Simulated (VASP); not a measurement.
# LiFeAs (P4/nmm) in VASP: single point with PBEsol

Aim: the single point of LiFeAs with PBEsol.

All numbers are computed with VASP 6.6.1; they aren't measurements. Logs are shortened: lines on timing, memory, paths and dates and some standing lists are left out, and cuts for length are marked.

### Step 1. The cell of the first run

Symmetry: P4/nmm, No. 129, tetragonal system. Conventional cell: a = 3.786 Å, b = 3.786 Å, c = 6.178 Å, α = 90.00°, β = 90.00°, γ = 90.00°. Within 3.2 Å of Fe (site symmetry -4m2) lie 4 Li at 2.40 Å and 4 As at 2.40 Å and 4 Fe at 2.68 Å. Within 3.3 Å of Li (site symmetry 4mm) lie 4 Fe at 2.40 Å and 6 As at 2.68 to 3.21 Å. As (site symmetry 4mm) has 4 Fe at 2.40 Å and 6 Li at 2.68 to 3.21 Å within 3.3 Å.

### Step 2. Single point, PBEsol

Contents of POSCAR:

```
LiFeAs
1.0
    3.7856980000      0.0000000000      0.0000000000
    0.0000000000      3.7856980000      0.0000000000
    0.0000000000      0.0000000000      6.1775300000
Fe Li As
2 2 2
Direct
    0.0000000000      0.0000000000      0.0000000000
    0.5000000000      0.5000000000      0.0000000000
    0.5000000000      0.0000000000      0.7600000000
    0.0000000000      0.5000000000      0.2400000000
    0.5000000000      0.0000000000      0.2400000000
    0.0000000000      0.5000000000      0.7600000000
```

Contents of INCAR.step1:

```
SYSTEM = LiFeAs
PREC     = Accurate       ! precision mode
ENCUT    = 520            ! plane-wave cutoff, eV
EDIFF    = 1E-6           ! SCF threshold, eV
ISMEAR   = -1             ! smearing method
SIGMA    = 0.1405         ! smearing width, eV
LREAL    = .FALSE.        ! projectors in reciprocal space
LASPH    = .TRUE.         ! aspherical terms in the spheres
NELM     = 80             ! most SCF steps
ALGO     = Normal         ! electronic algorithm
ISIF     = 2              ! what is computed and relaxed
LWAVE    = .FALSE.        ! write WAVECAR
LCHARG   = .TRUE.         ! write CHGCAR
LMAXMIX  = 4              ! l up to which the mixer works
GGA      = PS             ! functional
NBANDS   = 25             ! bands
```

Contents of KPOINTS.step1:

```
Automatic mesh
0
G
  9 9 6
  0 0 0
```

Contents of INCAR.step2:

```
SYSTEM = LiFeAs
PREC     = Accurate       ! precision mode
ENCUT    = 520            ! plane-wave cutoff, eV
EDIFF    = 1E-6           ! SCF threshold, eV
ISMEAR   = -5             ! smearing method
SIGMA    = 0.1405         ! smearing width, eV
LREAL    = .FALSE.        ! projectors in reciprocal space
LASPH    = .TRUE.         ! aspherical terms in the spheres
NELM     = 80             ! most SCF steps
ALGO     = Normal         ! electronic algorithm
ISIF     = 2              ! what is computed and relaxed
LWAVE    = .FALSE.        ! write WAVECAR
LCHARG   = .FALSE.        ! write CHGCAR
LMAXMIX  = 4              ! l up to which the mixer works
GGA      = PS             ! functional
LORBIT   = 11             ! projections on sites
NEDOS    = 1001           ! points of the DOS
ICHARG   = 11             ! starting density
```

Contents of KPOINTS.step2:

```
Automatic mesh
0
G
  14 14 9
  0 0 0
```

Potentials or basis: VASP PAW PBE potentials, release 64 (Fe, Li_sv, As).

Launch:

```sh
cat potpaw_PBE.64/Fe/POTCAR potpaw_PBE.64/Li_sv/POTCAR potpaw_PBE.64/As/POTCAR > POTCAR
cp INCAR.step1 INCAR
cp KPOINTS.step1 KPOINTS
mpirun -np 1 vasp_std > vasp.out
cp INCAR.step2 INCAR
cp KPOINTS.step2 KPOINTS
mpirun -np 1 vasp_std > vasp.out
```

OUTCAR:

```text
SYSTEM = LiFeAs
   PREC = Accurate
   ENCUT = 520
   EDIFF = 1E-6
   ISMEAR = -5
   LREAL = .FALSE.
   LASPH = .TRUE.
   NELM = 80
   ISIF = 2
   GGA = PS
   LORBIT = 11
   ICHARG = 11

 ion  position               nearest neighbor table
   1  0.000  0.000  0.000-   3 2.40   4 2.40   5 2.40   6 2.40   4 2.40   6 2.40   3 2.40   5 2.40
                             2 2.68   2 2.68   2 2.68   2 2.68
   2  0.500  0.500  0.000-   3 2.40   4 2.40   5 2.40   6 2.40   3 2.40   5 2.40   4 2.40   6 2.40
                             1 2.68   1 2.68   1 2.68   1 2.68
   3  0.500  0.000  0.760-   1 2.40   2 2.40   2 2.40   1 2.40   6 2.68   6 2.68   6 2.68   6 2.68

   4  0.000  0.500  0.240-   1 2.40   2 2.40   1 2.40   2 2.40   5 2.68   5 2.68   5 2.68   5 2.68

   5  0.500  0.000  0.240-   1 2.40   2 2.40   2 2.40   1 2.40   4 2.68   4 2.68   4 2.68   4 2.68

   6  0.000  0.500  0.760-   1 2.40   2 2.40   1 2.40   2 2.40   3 2.68   3 2.68   3 2.68   3 2.68

  LATTYP: Found a simple tetragonal cell.
 ALAT       =     3.7856980000
 C/A-ratio  =     1.6318073972

  Lattice vectors:

 A1 = (   3.7856980000,   0.0000000000,   0.0000000000)
 A2 = (   0.0000000000,   3.7856980000,   0.0000000000)
 A3 = (   0.0000000000,   0.0000000000,   6.1775300000)

Analysis of symmetry for initial positions (statically):
=====================================================================
 Subroutine PRICEL returns:
 Original cell was already a primitive cell.

 Routine SETGRP: Setting up the symmetry group for a
 simple tetragonal supercell.

 Subroutine GETGRP returns: Found 16 space group operations
 (whereof  8 operations were pure point group operations)
 out of a pool of 16 trial point group operations.

The static configuration has the point symmetry D_2d.
 The point group associated with its full space group is D_4h.

Analysis of symmetry for dynamics (positions and initial velocities):
=====================================================================
 Subroutine PRICEL returns:
 Original cell was already a primitive cell.

 Routine SETGRP: Setting up the symmetry group for a
 simple tetragonal supercell.

 Subroutine GETGRP returns: Found 16 space group operations
 (whereof  8 operations were pure point group operations)
 out of a pool of 16 trial point group operations.

The dynamic configuration has the point symmetry D_2d.
 The point group associated with its full space group is D_4h.
[... 119 lines left out ...]
   PSTRESS=    0.0 pullay stress
   NELECT =      32.0000    total number of electrons
   NUPDOWN=      -1.0000    fix difference up-down
   EMIN   =  10.00;   EMAX   =-10.00  energy-range for DOS
   EFERMI =   0.00;   METHOD = LEGACY
   ISMEAR =    -5;   SIGMA  =   0.14  broadening in eV -4-tet -1-fermi 0-gaus
   EFERMI_NEDOS =   21; number of points for ismear=-14 and -15
   IALGO  =     38    algorithm
   IMIX   =      4    mixing-type and parameters
     AMIX     =   0.40;   BMIX     =  1.00
     AMIX_MAG =   1.60;   BMIX_MAG =  1.00
  volume/ion in A,a.u.               =      14.76        99.58
  Fermi-wavevector in a.u.,A,eV,Ry     =   1.166154  2.203711 18.502768  1.359915
  Thomas-Fermi vector in A             =   2.302671
   LORBIT       =     11    0 simple, 1 ext, 2 COOP (PROOUT), +10 PAW based schemes
   GGA     = PS    functional components
   LHFCALC =     F    Hartree Fock is set to
   AEXX    =    0.0000 exact exchange contribution
   IVDW    =     0    specifies the selected vdW correction
   LEPSILON=     F    determine dielectric tensor
   LRPA    =     F    only Hartree local field effects (RPA)
 non-spin polarized calculation
 Fermi weights with tetrahedron method with Bloechl corrections
  energy-cutoff  :      520.00
  volume of cell :       88.53
 maximum number of plane-waves:      2408

 number of electron      31.9999993 magnetization

 Free energy of the ion-electron system (eV)
  ---------------------------------------------------
  ext. energy  EPLUGINS =         0.00000000
  ---------------------------------------------------
  free energy    TOTEN  =       -33.78278417 eV

  energy without entropy =      -33.78278417  energy(sigma->0) =      -33.78278417

 E-fermi :   4.2455     XC(G=0): -10.3128

 val. band max:        4.2515410674   @ k =   0.2143   0.0000   0.4444
 cond. band min:       4.2402232142   @ k =   0.5000   0.3571   0.1111
 fundamental gap:     -0.0113178533
 Fermi energy:         4.2454948737

 k-point     1 :       0.0000    0.0000    0.0000
  band No.  band energies     occupation
      1     -40.6150      2.00000
      2     -40.6134      2.00000
      3      -7.9496      2.00000
      4      -6.5254      2.00000
      5      -1.1322      2.00000
      6       0.6387      2.00000
[... 541 lines left out ...]
     19       5.4314      0.00000
     20       5.5306      0.00000

 [... further k-points ...]

------------------------ aborting loop because EDIFF is reached ----------------------------------------

  FORCE on cell =-STRESS in cart. coord.  units (eV):
  Direction    XX          YY          ZZ          XY          YZ          ZX
  --------------------------------------------------------------------------------------
  -------------------------------------------------------------------------------------
  Total        0.0072892      0.0072892     -0.6724399      0.0000000      0.0000000     -0.0000000
  in kB        0.1319115      0.1319115    -12.1690660      0.0000000      0.0000000     -0.0000000
  external PRESSURE =      -3.9684143 kB  Pullay stress =       0.0000000 kB

 VOLUME and BASIS-vectors are now :
 -----------------------------------------------------------------------------
  energy-cutoff  :      520.00
  volume of cell :       88.53
      direct lattice vectors                 reciprocal lattice vectors
     3.785698000  0.000000000  0.000000000     0.264152080  0.000000000  0.000000000
     0.000000000  3.785698000  0.000000000     0.000000000  0.264152080  0.000000000
     0.000000000  0.000000000  6.177530000     0.000000000  0.000000000  0.161876996

 POSITION                                       TOTAL-FORCE (eV/Angst)
 -----------------------------------------------------------------------------------
      0.00000      0.00000      0.00000         0.000000     -0.000000      0.000000
      1.89285      1.89285      0.00000         0.000000      0.000000      0.000000
      1.89285      0.00000      4.69492         0.000000     -0.000000     -1.452042
      0.00000      1.89285      1.48261         0.000000      0.000000      1.452042
      1.89285      0.00000      1.48261         0.000000     -0.000000     -1.469339
      0.00000      1.89285      4.69492         0.000000      0.000000      1.469339
 -----------------------------------------------------------------------------------
    total drift:                                0.000000      0.000000     -0.000000

  FREE ENERGIE OF THE ION-ELECTRON SYSTEM (eV)
  ---------------------------------------------------
  free  energy   TOTEN  =       -33.7827841735 eV

  energy  without entropy=      -33.7827841735  energy(sigma->0) =      -33.78278417

 total charge

# of ion       s       p       d       tot
------------------------------------------
    1        0.431   0.519   6.496   7.446
    2        0.431   0.519   6.496   7.446
    3        2.040   0.095   0.000   2.135
    4        2.040   0.095   0.000   2.135
    5        1.221   1.523   0.063   2.806
    6        1.221   1.523   0.063   2.806
--------------------------------------------------
tot          7.384   4.274  13.117  24.775
```

OSZICAR.step1:

```text
N       E                     dE             d eps       ncg     rms          rms(c)
DAV:   1     0.223481246757E+03    0.22348E+03   -0.13380E+04  3000   0.134E+03
DAV:   2    -0.132852875796E+02   -0.23677E+03   -0.22128E+03  3000   0.330E+02
DAV:   3    -0.351654019511E+02   -0.21880E+02   -0.21005E+02  4730   0.955E+01
DAV:   4    -0.370501527371E+02   -0.18848E+01   -0.18500E+01  5035   0.247E+01
DAV:   5    -0.371847177711E+02   -0.13457E+00   -0.13453E+00  4568   0.500E+00    0.175E+01
DAV:   6    -0.412939024678E+02   -0.41092E+01   -0.41582E+01  4269   0.896E+01    0.241E+01
DAV:   7    -0.340338437323E+02    0.72601E+01   -0.18998E+01  4183   0.732E+01    0.413E+00
DAV:   8    -0.339714882660E+02    0.62355E-01   -0.18590E+00  4009   0.841E+00    0.213E+00
DAV:   9    -0.339157943765E+02    0.55694E-01   -0.22550E-01  5090   0.528E+00    0.645E-01
DAV:  10    -0.339133676001E+02    0.24268E-02   -0.20981E-02  3931   0.817E-01    0.166E-01
DAV:  11    -0.339135423726E+02   -0.17477E-03   -0.15011E-03  4602   0.233E-01    0.100E-01
DAV:  12    -0.339134849406E+02    0.57432E-04   -0.40580E-04  4532   0.172E-01    0.245E-02
DAV:  13    -0.339134891360E+02   -0.41954E-05   -0.40671E-05  4379   0.569E-02    0.142E-02
DAV:  14    -0.339134906005E+02   -0.14645E-05   -0.11650E-05  4444   0.385E-02    0.487E-03
DAV:  15    -0.339134901940E+02    0.40644E-06   -0.55984E-07  2126   0.123E-02
   1 F= -.33913490E+02 E0= -.33775925E+02  d E =-.275130E+00
```

Wall time 3.6 min (1 thread of AMD EPYC 7R13 (Zen 3), shared host); peak memory 0.41 GiB.

Results:

```yaml
Valence_electrons_inside_the_program's_atomic_spheres: Fe 7.45; Li 2.13; As 2.81
```

Caveat: the cutoff is under 1.25 times the usual one of these potentials, so pressure, stress and relaxed cells hold a basis-set (Pulay) error; the PAW data sets were made with another functional, which shifts forces and pressure a little; the run has no spin polarisation; tetrahedron occupations give inexact forces and stress in metals. Spin polarisation is off, so any magnetic state and its effect on volume and gap are missing.
